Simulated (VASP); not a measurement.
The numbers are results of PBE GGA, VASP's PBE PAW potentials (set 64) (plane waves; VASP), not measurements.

VASP input:

POSCAR:
```
MoIr
1
    4.4458900000     0.0000000000     0.0000000000
    0.0000000000     2.7609300000     0.0000000000
    0.0000000000     0.0000000000     4.8210200000
Mo Ir
2 2
Direct
  0.2500000000   0.0000000000   0.8290900000
  0.7500000000   0.0000000000   0.1709100000
  0.2500000000   0.5000000000   0.3241400000
  0.7500000000   0.5000000000   0.6758600000
```

File KPOINTS:
```
Automatic mesh
0
Gamma
5 8 5
0 0 0
```

**INCAR**
```
ISIF = 2   # forces and stress, cell fixed
LWAVE = .FALSE.
LCHARG = .FALSE.
PREC = Accurate
LASPH = .TRUE.   # aspherical one-centre terms
GGA = PE   # PBE
SYSTEM = MoIr
ENCUT = 400
LREAL = .FALSE.
LMAXMIX = 6   # l cut-off of mixed one-centre charges
SIGMA = 0.1   # width (eV)
ALGO = Normal
ISMEAR = 1   # Methfessel-Paxton
EDIFF = 1E-6   # SCF stop (eV)
NELM = 100   # most electronic steps
```

POTCAR, in this order: Mo_sv Ir (PBE.64 set). Program: vasp_std.

Task: Predict the energy per atom (σ→0), pressure.

Result: 
```json
{
  "energy per atom (σ→0)": "-987.7 kJ/mol of atoms",
  "pressure": "3.52 GPa"
}
```

OSZICAR:
```
...
DAV:   7    -0.411756965063E+02    0.19346E+00   -0.31899E+00  2970   0.109E+01    0.383E+00
DAV:   8    -0.409610840652E+02    0.21461E+00   -0.10901E+00  3447   0.794E+00    0.106E+00
DAV:   9    -0.409459581745E+02    0.15126E-01   -0.28985E-02  2848   0.135E+00    0.230E-01
DAV:  10    -0.409452960060E+02    0.66217E-03   -0.21984E-03  3562   0.335E-01    0.872E-02
DAV:  11    -0.409453092933E+02   -0.13287E-04   -0.21866E-04  3331   0.920E-02    0.281E-02
DAV:  12    -0.409453144476E+02   -0.51543E-05   -0.17537E-05  2858   0.399E-02    0.742E-03
DAV:  13    -0.409453149108E+02   -0.46313E-06   -0.10419E-06  1747   0.984E-03
   1 F= -.40945315E+02 E0= -.40945268E+02  d E =-.139771E-03
```

The structure comes from a computed database's MoIr entry (Pmma); how it stands against other phases isn't given here. The cell was not relaxed at this level.
